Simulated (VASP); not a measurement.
Method: r2SCAN+rVV10, VASP's PBE PAW potentials (set 64) (plane waves; VASP).

VASP ran on this input.

### KPOINTS
```
Automatic mesh
0
Gamma
11 11 4
0 0 0
```

File KPOINTS_OPT:
```
k-points along high-symmetry lines
6
Line-mode
Reciprocal
  0.000000   0.000000   0.000000 ! GAMMA
  0.000000   0.500000   0.000000 ! M

  0.000000   0.500000   0.000000 ! M
 -0.333333   0.666667   0.000000 ! K

 -0.333333   0.666667   0.000000 ! K
  0.000000   0.000000   0.000000 ! GAMMA

  0.000000   0.000000   0.000000 ! GAMMA
  0.000000   0.000000   0.500000 ! A

  0.000000   0.000000   0.500000 ! A
  0.000000   0.500000   0.500000 ! L

  0.000000   0.500000   0.500000 ! L
 -0.333333   0.666667   0.500000 ! H

 -0.333333   0.666667   0.500000 ! H
  0.000000   0.000000   0.500000 ! A

  0.000000   0.500000   0.500000 ! L
  0.000000   0.500000   0.000000 ! M

 -0.333333   0.666667   0.500000 ! H
 -0.333333   0.666667   0.000000 ! K
```

**INCAR**
```
ALGO = Normal
BPARAM = 11.95
CPARAM = 0.0093
EDIFF = 1E-7
ENCUT = 520
ISIF = 2
ISMEAR = -5
LASPH = .TRUE.
LCHARG = .FALSE.
LEFG = .TRUE.
LMIXTAU = .TRUE.
LORBIT = 11
LREAL = .FALSE.
LUSE_VDW = .TRUE.
LWAVE = .FALSE.
METAGGA = R2SCAN
NEDOS = 601
NELM = 100
PREC = Accurate
SYSTEM = C
```

File POSCAR:
```
C
1
    1.2284584185    -2.1277519046    -0.0000000000
    1.2284584185     2.1277519046    -0.0000000000
    0.0000000000     0.0000000000     6.6484920272
C
4
Direct
  0.0000000000   0.0000000000   0.2500000000
  0.0000000000   0.0000000000   0.7500000000
  0.3333330000   0.6666670000   0.2500000000
  0.6666670000   0.3333330000   0.7500000000
```

POTCAR, in this order: C (PBE.64 set). Program: vasp_std.

Task: Predict the energy per atom (σ→0), band gap (over mesh and band path).

Result: 
```json
{
  "energy per atom (σ→0)": "-9.859 eV/atom",
  "band gap (over mesh and band path)": "none (metal, semimetal or under 0.01 eV)"
}
```

File OSZICAR:
```
...
DAV:  14    -0.394196354752E+02   -0.13670E-01   -0.10256E-03  1216   0.418E-01    0.236E-01
DAV:  15    -0.394340382028E+02   -0.14403E-01   -0.44403E-03  1220   0.843E-01    0.114E-01
DAV:  16    -0.394342370908E+02   -0.19889E-03   -0.12885E-04  1460   0.137E-01    0.111E-01
DAV:  17    -0.394342356454E+02    0.14453E-05   -0.13129E-06  1392   0.118E-02    0.112E-01
DAV:  18    -0.394342356571E+02   -0.11695E-07   -0.58747E-07  1364   0.855E-03
   1 F= -.39434236E+02 E0= -.39434236E+02  d E =0.000000E+00
       N       E                     dE             ncg
       N       E                     dE             ncg
```

The compound is C in the graphite structure. It was relaxed first.
